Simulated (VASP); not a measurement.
These are modified Becke-Johnson potential (mBJ), VASP's LDA PAW potentials (set 64) (plane waves; VASP) values and carry that method's errors.

A VASP calculation is set up with these files.

**KPOINTS_OPT**
```
k-points along high-symmetry lines
15
Line-mode
Reciprocal
  0.000000   0.000000   0.000000 ! GAMMA
  0.500000   0.500000   0.000000 ! S

  0.000000   0.000000   0.000000 ! GAMMA
  0.000000   0.000000   0.500000 ! Z

  0.000000   0.000000   0.000000 ! GAMMA
  0.500000   0.000000   0.000000 ! X

  0.000000   0.000000   0.000000 ! GAMMA
  0.000000   0.500000   0.000000 ! Y

  0.000000   0.000000   0.000000 ! GAMMA
  0.500000   0.000000   0.500000 ! U

  0.000000   0.000000   0.000000 ! GAMMA
  0.000000   0.500000   0.500000 ! T

  0.500000   0.500000   0.000000 ! S
  0.500000   0.500000   0.500000 ! R

  0.000000   0.000000   0.500000 ! Z
  0.500000   0.500000   0.500000 ! R
```

**INCAR**
```
ALGO  =  Normal
EDIFF  =  1E-6
ENCUT  =  400
ISIF  =  0
ISMEAR  =  0
LASPH  =  .True.
LCHARG  =  .False.
LMAXMIX  =  4
LMIXTAU  =  .True.
LORBIT  =  11
LREAL  =  .False.
LWAVE  =  .False.
METAGGA  =  MBJ
NELM  =  200
PREC  =  Accurate
SIGMA  =  0.05
SYSTEM  =  ZnSe
```

File POSCAR:
```
ZnSe
3.8642360
  0.9999999992   0.0000000000   0.0000000000
  0.0000000000   0.9999999992   0.0000000000
  0.0000000000   0.0000000000   1.4761462913
Zn Se
2 2
direct
  0.0000000000   0.0000000000   0.0000000000
  0.5000000000   0.5000000000   0.5000000000
  0.5000000000   0.0000000000   0.2500000000
  0.0000000000   0.5000000000   0.7500000000
```

KPOINTS:
```
Automatic mesh
0
Gamma
6 6 4
0 0 0
```

POTCAR, in this order: Zn Se (LDA.64 set). Program: vasp_std. Read from the step before: WAVECAR.

The resulting files:

### OUTCAR
```
 ion  position               nearest neighbor table
   1  0.000  0.000  0.000-   3 2.40   4 2.40   4 2.40   3 2.40
   2  0.500  0.500  0.500-   3 2.40   4 2.40   3 2.40   4 2.40
   3  0.500  0.000  0.250-   1 2.40   2 2.40   2 2.40   1 2.40
   4  0.000  0.500  0.750-   1 2.40   2 2.40   1 2.40   2 2.40
  LATTYP: Found a simple tetragonal cell.
 ALAT       =     3.8642359971
 C/A-ratio  =     1.4761462924
 Subroutine PRICEL returns following result:
  LATTYP: Found a body centered tetragonal cell.
 ALAT       =     3.8642359971
 C/A-ratio  =     1.4761462924
 Subroutine GETGRP returns: Found  8 space group operations
The static configuration has the point symmetry D_2d.
The dynamic configuration has the point symmetry D_2d.
 Subroutine INISYM returns: Found  8 space group operations
 Subroutine IBZKPT returns following result:
 Found     30 irreducible k-points:

 Following reciprocal coordinates:
            Coordinates               Weight
  0.000000  0.000000  0.000000      1.000000
  0.166667  0.000000  0.000000      4.000000
  0.333333  0.000000  0.000000      4.000000
  0.500000  0.000000  0.000000      2.000000
...
```

File OSZICAR:
```
       N       E                     dE             d eps       ncg     rms          rms(c)
DAV:   1    -0.910389962609E+02   -0.91039E+02   -0.56451E+00  1530   0.382E+01    0.547E+00
DAV:   2    -0.911604522435E+02   -0.12146E+00   -0.37079E+00  1320   0.199E+01    0.106E+01
DAV:   3    -0.913101947560E+02   -0.14974E+00   -0.22624E-01  1500   0.438E+00    0.115E+01
DAV:   4    -0.911076492036E+02    0.20255E+00   -0.52915E-01  1328   0.599E+00    0.895E+00
DAV:   5    -0.895294482346E+02    0.15782E+01   -0.45951E-01  1320   0.566E+00    0.388E+00
DAV:   6    -0.894229826972E+02    0.10647E+00   -0.34685E-01  1320   0.463E+00    0.365E+00
DAV:   7    -0.889779939024E+02    0.44499E+00   -0.10854E-01  1320   0.259E+00    0.247E+00
DAV:   8    -0.886160261993E+02    0.36197E+00   -0.28523E-02  1350   0.990E-01    0.146E+00
DAV:   9    -0.884803782121E+02    0.13565E+00   -0.34845E-02  1340   0.200E+00    0.569E-01
DAV:  10    -0.885134930272E+02   -0.33115E-01   -0.18089E-02  1328   0.156E+00    0.930E-01
DAV:  11    -0.884435167140E+02    0.69976E-01   -0.12491E-03  1482   0.316E-01    0.570E-01
DAV:  12    -0.884288209488E+02    0.14696E-01   -0.52258E-04  1368   0.387E-01    0.541E-01
DAV:  13    -0.883427253842E+02    0.86096E-01   -0.53774E-04  1416   0.179E-01    0.286E-01
DAV:  14    -0.883132908622E+02    0.29435E-01   -0.19344E-04  1344   0.117E-01    0.186E-01
DAV:  15    -0.882913918016E+02    0.21899E-01   -0.48220E-05  1452   0.654E-02    0.102E-01
DAV:  16    -0.882824061897E+02    0.89856E-02   -0.24786E-05  1428   0.453E-02    0.860E-02
DAV:  17    -0.882702276876E+02    0.12179E-01   -0.60924E-06  1506   0.451E-02    0.338E-02
DAV:  18    -0.882645918451E+02    0.56358E-02   -0.40341E-06  1344   0.198E-02    0.142E-02
DAV:  19    -0.882619881458E+02    0.26037E-02   -0.19383E-06  1158   0.133E-02    0.118E-02
DAV:  20    -0.882596411196E+02    0.23470E-02   -0.38984E-07   696   0.626E-03    0.172E-03
DAV:  21    -0.882596984122E+02   -0.57293E-04   -0.24668E-07   672   0.511E-03    0.357E-03
DAV:  22    -0.882594482897E+02    0.25012E-03   -0.41177E-08   678   0.263E-03    0.231E-03
DAV:  23    -0.882593516107E+02    0.96679E-04   -0.17183E-08   666   0.121E-03    0.183E-03
DAV:  24    -0.882589820522E+02    0.36956E-03   -0.11491E-08   678   0.126E-03    0.383E-04
DAV:  25    -0.882590786447E+02   -0.96593E-04   -0.59018E-09   666   0.646E-04    0.309E-04
DAV:  26    -0.882590650078E+02    0.13637E-04   -0.18171E-09   678   0.765E-04    0.184E-04
DAV:  27    -0.882590885106E+02   -0.23503E-04   -0.79953E-10   678   0.325E-04    0.117E-04
DAV:  28    -0.882590814133E+02    0.70973E-05   -0.17690E-10   678   0.174E-04    0.116E-04
DAV:  29    -0.882590767621E+02    0.46513E-05   -0.40986E-11   678   0.954E-05    0.112E-04
DAV:  30    -0.882590861921E+02   -0.94300E-05   -0.12522E-11   678   0.356E-05    0.471E-05
DAV:  31    -0.882590866095E+02   -0.41744E-06   -0.71064E-12   678   0.240E-05
   1 F= -.88259087E+02 E0= -.88259087E+02  d E =-.262702E-14
       N       E                     dE             ncg
       N       E                     dE             ncg
       N       E                     dE             ncg
       N       E                     dE             ncg
```

### OUTCAR
```
------------------------ aborting loop because EDIFF is reached ----------------------------------------
  volume of cell :       85.18
      direct lattice vectors                 reciprocal lattice vectors
     3.864235997  0.000000000  0.000000000     0.258783366  0.000000000  0.000000000
     0.000000000  3.864235997  0.000000000     0.000000000  0.258783366  0.000000000
     0.000000000  0.000000000  5.704177640     0.000000000  0.000000000  0.175310108
  FREE ENERGIE OF THE ION-ELECTRON SYSTEM (eV)
  ---------------------------------------------------
  free  energy   TOTEN  =       -88.2590866095 eV

  energy  without entropy=      -88.2590866095  energy(sigma->0) =      -88.25908661

     CMBJ =    1.0000

     CMBJA=   -0.0120

     CMBJB=    1.0230

     CMBJE=    0.5000

    CMBJ =    1.2825

 total charge

# of ion       s       p       d       tot
------------------------------------------
    1        0.447   0.439   9.806  10.692
    2        0.447   0.439   9.806  10.692
    3        1.553   2.737   0.035   4.325
    4        1.553   2.737   0.035   4.325
--------------------------------------------------
tot          4.000   6.353  19.682  30.035
```
(Selected blocks of OUTCAR.)

OUTCAR:
```
 val. band max:        2.7005038088   @ k =   0.0000   0.0000   0.0000

 cond. band min:       5.6668081283   @ k =   0.0000   0.0000   0.0000


 Fermi energy:         2.9541184935

 k-point     1 :       0.0000    0.0000    0.0000
  band No.  band energies     occupation
      1     -10.7828      2.00000
      2      -9.7222      2.00000
      3      -3.8336      2.00000
      4      -3.8167      2.00000
      5      -3.8167      2.00000
      6      -3.7132      2.00000
      7      -3.5245      2.00000
      8      -3.5245      2.00000
      9      -3.3169      2.00000
     10      -3.3077      2.00000
     11      -3.2604      2.00000
     12      -3.1778      2.00000
     13      -2.0346      2.00000
     14       0.5928      2.00000
     15       0.5928      2.00000
     16       2.5291      2.00000
     17       2.7005      2.00000
     18       2.7005      2.00000
     19       5.6668      0.00000
     20       6.5644      0.00000
     21       7.2947      0.00000
     22       9.2755      0.00000

 k-point     2 :       0.1667    0.0000    0.0000
  band No.  band energies     occupation
      1     -10.6541      2.00000
      2      -9.7145      2.00000
      3      -3.8181      2.00000
      4      -3.7972      2.00000
      5      -3.7968      2.00000
      6      -3.6967      2.00000
      7      -3.5460      2.00000
      8      -3.4731      2.00000
      9      -3.3159      2.00000
     10      -3.3115      2.00000
     11      -3.2777      2.00000
     12      -3.1135      2.00000
     13      -1.9937      2.00000
     14      -0.0528      2.00000
     15       0.7810      2.00000
     16       1.5440      2.00000
     17       2.1490      2.00000
     18       2.6320      2.00000
     19       6.5866      0.00000
     20       7.0301      0.00000
     21       8.3478      0.00000
     22       9.0189      0.00000

 k-point     3 :       0.3333    0.0000    0.0000
  band No.  band energies     occupation
      1     -10.3279      2.00000
...
```

mBJ is a potential without an energy functional, so only the levels count.

The compound is ZnSe in the zinc blende structure. This cell is a film held at an in-plane strain of -2 % and -2 %.
